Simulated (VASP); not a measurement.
# Tm3BF (P4/mmm) in VASP: a series of runs

Tm3BF is run at these levels: PBE; tasks: relaxation of cell and atoms, single point.

Program: VASP 6.6.1. These are calculated values, not measurements. Logs are shortened: lines on timing, memory, paths and dates and some standing lists are left out, and cuts for length are marked.

## (1) The cell of the first run

It takes space group P4/mmm (No. 123, tetragonal). Conventional cell: a = 5.369 Å, b = 5.369 Å, c = 3.288 Å, α = 90.00°, β = 90.00°, γ = 90.00°. Tm (site symmetry mmm) has 4 Tm at 2.68 to 3.29 Å and 4 B at 3.15 Å and 4 F at 3.15 Å within 3.5 Å. Tm (site symmetry 4/mmm) has 2 F at 1.64 Å within 2.2 Å. B (site symmetry 4/mmm) has 16 Tm at 3.15 to 4.14 Å and 2 B at 3.29 Å and 4 F at 3.80 Å within 4.2 Å. F (site symmetry 4/mmm) has 2 Tm at 1.64 Å within 2.2 Å.

The cell was built from a structure type or drawn by symmetry, and may not be a known phase.

## (2) Relaxation of cell and atoms, PBE

File INCAR:

```
PREC = Accurate
ENCUT = 600
EDIFF = 1E-7
ISMEAR = 0
SIGMA = 0.1
LREAL = False
LASPH = True
NELM = 200
ALGO = Normal
ISIF = 3
LWAVE = False
LCHARG = False
GGA = PE
IBRION = 2
NSW = 90
EDIFFG = -0.04
GGA_COMPAT = False
NELMIN = 4
LMAXMIX = 6
```

File KPOINTS:

```
regular mesh
0
Gamma
  4 4 6
```

File POSCAR:

```
Tm3BF
1.0
    5.3685622500      0.0000000000      0.0000000000
    0.0000000000      5.3685622500      0.0000000000
    0.0000000000      0.0000000000      3.2875050000
Tm B F
3 1 1
Direct
    0.0000000000      0.5000000000      0.0000000000
    0.5000000000      0.0000000000      0.0000000000
    0.0000000000      0.0000000000      0.0000000000
    0.5000000000      0.5000000000      0.5000000000
    0.0000000000      0.0000000000      0.5000000000
```

Potentials or basis: VASP PAW PBE potentials, release 64 (Tm_3, B, F), 4f in core.

Launch:

```
$ cat potpaw_PBE.64/Tm_3/POTCAR potpaw_PBE.64/B/POTCAR potpaw_PBE.64/F/POTCAR > POTCAR
$ mpirun -np 1 vasp_std > vasp.out
```

OUTCAR:

```text
PREC = Accurate
   ENCUT = 600
   EDIFF = 1E-7
   ISMEAR = 0
   LREAL = False
   LASPH = True
   NELM = 200
   ISIF = 3
   GGA = PE
   IBRION = 2
   NSW = 90
   EDIFFG = -0.04
   NELMIN = 4

 ion  position               nearest neighbor table
   1  0.000  0.500  0.000-   3 2.68   3 2.68   2 3.80   2 3.80   2 3.80   2 3.80
   2  0.500  0.000  0.000-   3 2.68   3 2.68   1 3.80   1 3.80   1 3.80   1 3.80
   3  0.000  0.000  0.000-   5 1.64   5 1.64   1 2.68   2 2.68   1 2.68   2 2.68
   4  0.500  0.500  0.500-
   5  0.000  0.000  0.500-   3 1.64   3 1.64

  LATTYP: Found a simple tetragonal cell.
 ALAT       =     5.3685622500
 C/A-ratio  =     0.6123622763

  Lattice vectors:

 A1 = (   5.3685622500,   0.0000000000,   0.0000000000)
 A2 = (   0.0000000000,   5.3685622500,   0.0000000000)
 A3 = (   0.0000000000,   0.0000000000,   3.2875050000)

Analysis of symmetry for initial positions (statically):
=====================================================================
 Subroutine PRICEL returns:
 Original cell was already a primitive cell.

 Routine SETGRP: Setting up the symmetry group for a
 simple tetragonal supercell.

 Subroutine GETGRP returns: Found 16 space group operations
 (whereof 16 operations were pure point group operations)
 out of a pool of 16 trial point group operations.

The static configuration has the point symmetry D_4h.

Analysis of symmetry for dynamics (positions and initial velocities):
=====================================================================
 Subroutine PRICEL returns:
 Original cell was already a primitive cell.

 Routine SETGRP: Setting up the symmetry group for a
 simple tetragonal supercell.

 Subroutine GETGRP returns: Found 16 space group operations
 (whereof 16 operations were pure point group operations)
 out of a pool of 16 trial point group operations.

The dynamic configuration has the point symmetry D_4h.

 Subroutine INISYM returns: Found 16 space group operations
 (whereof 16 operations are pure point group operations),
 and found     1 'primitive' translations

----------------------------------------------------------------------------------------

                                     Primitive cell

  volume of cell :      94.7507

  direct lattice vectors                    reciprocal lattice vectors
     5.368562250  0.000000000  0.000000000     0.186269611  0.000000000  0.000000000
     0.000000000  5.368562250  0.000000000     0.000000000  0.186269611  0.000000000
     0.000000000  0.000000000  3.287505000     0.000000000  0.000000000  0.304182047

  length of vectors
     5.368562250  5.368562250  3.287505000     0.186269611  0.186269611  0.304182047

  position of ions in fractional coordinates (direct lattice)
     0.000000000  0.500000000  0.000000000
     0.500000000  0.000000000  0.000000000
     0.000000000  0.000000000  0.000000000
     0.500000000  0.500000000  0.500000000
     0.000000000  0.000000000  0.500000000

  ion indices of the primitive-cell ions
   primitive index   ion index
                 1           1
                 2           2
                 3           3
                 4           4
                 5           5

----------------------------------------------------------------------------------------

 KPOINTS: regular mesh

Automatic generation of k-mesh.
 Grid dimensions read from file:
 generate k-points for:    4    4    6

 Generating k-lattice:

  Cartesian coordinates                     Fractional coordinates (reciprocal lattice)
     0.046567403  0.000000000  0.000000000     0.250000000  0.000000000  0.000000000
     0.000000000  0.046567403  0.000000000     0.000000000  0.250000000  0.000000000
     0.000000000  0.000000000  0.050697008     0.000000000  0.000000000  0.166666667

  Length of vectors
     0.046567403  0.046567403  0.050697008

  Shift w.r.t. Gamma in fractional coordinates (k-lattice)
     0.000000000  0.000000000  0.000000000

 Subroutine IBZKPT returns following result:
 ===========================================

 Found     24 irreducible k-points:

 Following reciprocal coordinates:
            Coordinates               Weight
  0.000000  0.000000  0.000000      1.000000
  0.250000  0.000000  0.000000      4.000000
  0.500000  0.000000  0.000000      2.000000
  0.250000  0.250000  0.000000      4.000000
  0.500000  0.250000  0.000000      4.000000
  0.500000  0.500000  0.000000      1.000000
[... 16 lines left out ...]
  0.500000  0.250000  0.500000      4.000000
  0.500000  0.500000  0.500000      1.000000
   k-points           NKPTS =     24   k-points in BZ     NKDIM =     24   number of bands    NBANDS=     22
   number of dos      NEDOS =    301   number of ions     NIONS =      5
   total plane-waves  NPLWV =  64512
   dimension x,y,z NGX =    48 NGY =   48 NGZ =   28
   dimension x,y,z NGXF=    96 NGYF=   96 NGZF=   56
   ions per type =               3   1   1
   NGX,Y,Z   is equivalent  to a cutoff of  14.86, 14.86, 14.16 a.u.
   NGXF,Y,Z  is equivalent  to a cutoff of  29.73, 29.73, 28.32 a.u.
 SYSTEM =  unknown system
   PREC   = accura    normal or accurate (medium, high low for compatibility)
   ISTART =      0    job   : 0-new  1-cont  2-samecut
   ICHARG =      2    charge: 1-file 2-atom 10-const
   ISPIN  =      1    spin polarized calculation?
   LNONCOLLINEAR =      F non collinear calculations
   LSORBIT =      F    spin-orbit coupling
   LASPH  =      T    aspherical Exc in radial PAW
   ENCUT  =  600.0 eV  44.10 Ry    6.64 a.u.  10.72 10.72  6.57*2*pi/ulx,y,z
   NELM   =    200;   NELMIN=  4; NELMDL= -5     # of ELM steps
   EDIFF  = 0.1E-06   stopping-criterion for ELM
   LREAL  =      F    real-space projection
   EDIFFG = -.4E-01   stopping-criterion for IOM
   NSW    =     90    number of steps for IOM
   IBRION =      2    ionic relax: 0-MD 1-quasi-New 2-CG
   NFREE  =      1    steps in history (QN), initial steepest desc. (CG)
   ISIF   =      3    stress and relaxation
   ISYM   =      2    0-nonsym 1-usesym 2-fastsym
   POTIM  = 0.5000    time-step for ionic-motion
   TEBEG  =    0.0;   TEEND  =   0.0 temperature during run
   PSTRESS=    0.0 pullay stress
   NELECT =      37.0000    total number of electrons
   NUPDOWN=      -1.0000    fix difference up-down
   EMIN   =  10.00;   EMAX   =-10.00  energy-range for DOS
   EFERMI =   0.00;   METHOD = LEGACY
   ISMEAR =     0;   SIGMA  =   0.10  broadening in eV -4-tet -1-fermi 0-gaus
   EFERMI_NEDOS =   21; number of points for ismear=-14 and -15
   IALGO  =     38    algorithm
   IMIX   =      4    mixing-type and parameters
     AMIX     =   0.40;   BMIX     =  1.00
     AMIX_MAG =   1.60;   BMIX_MAG =  1.00
  volume/ion in A,a.u.               =      18.95       127.88
  Fermi-wavevector in a.u.,A,eV,Ry     =   1.196597  2.261241 19.481428  1.431845
  Thomas-Fermi vector in A             =   2.332533
   LORBIT       =      0    0 simple, 1 ext, 2 COOP (PROOUT), +10 PAW based schemes
   GGA     = PE    functional components
   LHFCALC =     F    Hartree Fock is set to
   AEXX    =    0.0000 exact exchange contribution
   IVDW    =     0    specifies the selected vdW correction
   LEPSILON=     F    determine dielectric tensor
   LRPA    =     F    only Hartree local field effects (RPA)
 conjugate gradient relaxation of ions
 non-spin polarized calculation
 Gauss-broadening in eV      SIGMA  =   0.10
  energy-cutoff  :      600.00
  volume of cell :       94.75
 maximum number of plane-waves:      3181
 NGX is ok and might be reduce to    48
   NGX = 21   NGY = 21   NGZ = 13

--------------------------------------- Ionic step        1  -------------------------------------------

 number of electron      37.0000003 magnetization

 Free energy of the ion-electron system (eV)
  ---------------------------------------------------
  ext. energy  EPLUGINS =         0.00000000
  ---------------------------------------------------
  free energy    TOTEN  =       -11.50792429 eV

  energy without entropy =      -11.48890711  energy(sigma->0) =      -11.49841570

 E-fermi :   3.7744     XC(G=0): -10.4673

 val. band max:        3.7570932961   @ k =   0.5000   0.0000   0.1667
 cond. band min:       3.7818463662   @ k =   0.2500   0.2500   0.1667
 fundamental gap:      0.0247530701
 Fermi energy:         3.7744288792

 k-point     1 :       0.0000    0.0000    0.0000
  band No.  band energies     occupation
      1     -25.5720      2.00000
      2     -23.8636      2.00000
      3     -22.9523      2.00000
      4     -22.9523      2.00000
      5     -21.5540      2.00000
      6     -21.5509      2.00000
[... 625 lines left out ...]
  energy  without entropy=      -11.4889071072  energy(sigma->0) =      -11.49841570

--------------------------------------- Ionic step        2  -------------------------------------------

 number of electron      36.9999947 magnetization

 E-fermi :  -0.2087     XC(G=0):  -7.1697

 val. band max:       -0.2140706650   @ k =   0.5000   0.2500   0.0000
 cond. band min:      -0.2053133179   @ k =   0.2500   0.0000   0.1667
 fundamental gap:      0.0087573471
 Fermi energy:        -0.2086629593

 k-point     1 :       0.0000    0.0000    0.0000
  band No.  band energies     occupation
      1     -26.9874      2.00000
      2     -26.9874      2.00000
      3     -26.9404      2.00000
      4     -26.9207      2.00000
      5     -26.6338      2.00000
      6     -26.6338      2.00000
[... 660 lines left out ...]
  FREE ENERGIE OF THE ION-ELECTRON SYSTEM (eV)
  ---------------------------------------------------
  free  energy   TOTEN  =       -18.5763906456 eV

  energy  without entropy=      -18.5490691577  energy(sigma->0) =      -18.56272990

[... ionic steps 4 to 10 ...]

--------------------------------------- Ionic step       11  -------------------------------------------

 number of electron      36.9999996 magnetization

------------------------ aborting loop because EDIFF is reached ----------------------------------------

  FORCE on cell =-STRESS in cart. coord.  units (eV):
  Direction    XX          YY          ZZ          XY          YZ          ZX
  --------------------------------------------------------------------------------------
  -------------------------------------------------------------------------------------
  Total        0.0798726      0.0798726     -0.5002751      0.0000000      0.0000000      0.0000000
  in kB        0.9125705      0.9125705     -5.7158074      0.0000000      0.0000000      0.0000000
  external PRESSURE =      -1.2968888 kB  Pullay stress =       0.0000000 kB
[... 63 lines left out ...]
  energy  without entropy=      -19.4093695505  energy(sigma->0) =      -19.42149587

--------------------------------------- Ionic step       13  -------------------------------------------

 number of electron      37.0000000 magnetization

 Free energy of the ion-electron system (eV)
  ---------------------------------------------------
  ext. energy  EPLUGINS =         0.00000000
  ---------------------------------------------------
  free energy    TOTEN  =       -19.43397863 eV

  energy without entropy =      -19.40971531  energy(sigma->0) =      -19.42184697

 E-fermi :   1.7460     XC(G=0):  -8.8409

 val. band max:        1.7302264078   @ k =   0.2500   0.2500   0.0000
 cond. band min:       1.7946288843   @ k =   0.0000   0.0000   0.0000
 fundamental gap:      0.0644024765
 Fermi energy:         1.7460446741

 k-point     1 :       0.0000    0.0000    0.0000
  band No.  band energies     occupation
      1     -24.8701      2.00000
      2     -24.8701      2.00000
      3     -24.6993      2.00000
      4     -24.6799      2.00000
      5     -24.4890      2.00000
      6     -24.4890      2.00000
[... 621 lines left out ...]
  FREE ENERGIE OF THE ION-ELECTRON SYSTEM (eV)
  ---------------------------------------------------
  free  energy   TOTEN  =       -19.4339786275 eV

  energy  without entropy=      -19.4097153125  energy(sigma->0) =      -19.42184697

 reached required accuracy - stopping structural energy minimisation
```

Run time: 5.3 min. Hardware: 1 thread of Intel Xeon 6975P-C (Granite Rapids), shared host; peak memory 0.29 GiB.

Results:

- Free energy: -19.4340 eV
- Relaxed volume: 27.97 Å³/atom
- Relaxed cell: a = 5.880 Å, b = 5.880 Å, c = 4.045 Å, α = 90.00°, β = 90.00°, γ = 90.00°
- Space group after relaxing (to 0.1 Å): P4/mmm (No. 123)
- Energy gained by relaxing: 1585.2 meV/atom
- Ionic steps: 13
- Pressure after relaxing: 0.1 GPa
- Band gap on the k mesh: zero (an odd number of electrons rules out a gap without spin polarisation)

Stress tensor (GPa, compression positive):
```
0.09 0.00 0.00
0.00 0.09 0.00
0.00 0.00 0.00
```

Step by step:
| step | energy change (eV) | largest force (eV/Å) | pressure (GPa) | volume (Å³) |
| --- | --- | --- | --- | --- |
| 1 | 0.0000 | 0.0000 | 60.42 | 94.75 |
| 2 | 1.0611 | 0.0000 | -10.44 | 207.07 |
| 3 | -7.0685 | 0.0000 | -1.50 | 135.88 |
| 4 | -7.3339 | 0.0000 | 0.08 | 131.20 |
| 5 | -7.5277 | 0.0000 | 5.06 | 121.46 |
| 6 | -7.5385 | 0.0000 | 3.93 | 123.22 |
| 7 | -7.5375 | 0.0000 | 4.30 | 122.63 |
| 8 | -7.8617 | 0.0000 | 1.45 | 133.07 |
| 9 | -7.9251 | 0.0000 | -0.31 | 141.21 |
| 10 | -7.9255 | 0.0000 | -0.20 | 140.60 |
| 11 | -7.9254 | 0.0000 | -0.13 | 140.23 |
| 12 | -7.9257 | 0.0000 | 0.20 | 139.58 |
| 13 | -7.9261 | 0.0000 | 0.06 | 139.85 |

Final structure:
```
Tm B F
1.0
     5.87991    0.00000    0.00000
     0.00000    5.87991    0.00000
     0.00000    0.00000    4.04506
Tm B F
3 1 1
Cartesian
  0.0000 2.9400 0.0000
  2.9400 0.0000 0.0000
  0.0000 0.0000 0.0000
  2.9400 2.9400 2.0225
  0.0000 0.0000 2.0225
```

Caveat: the electronic state changed during the relaxation; the volume moved by over 15 % at a fixed basis, so the end points are rough; spin-orbit coupling is left out, which moves the levels of the heavy elements; the 4f electrons are frozen in the core, so they carry no moment and show no levels; an odd number of electrons without spin polarisation forces a metal; a magnetic or distorted state may lie lower; the run has no spin polarisation.

(Part 1 of 2 ends here.)
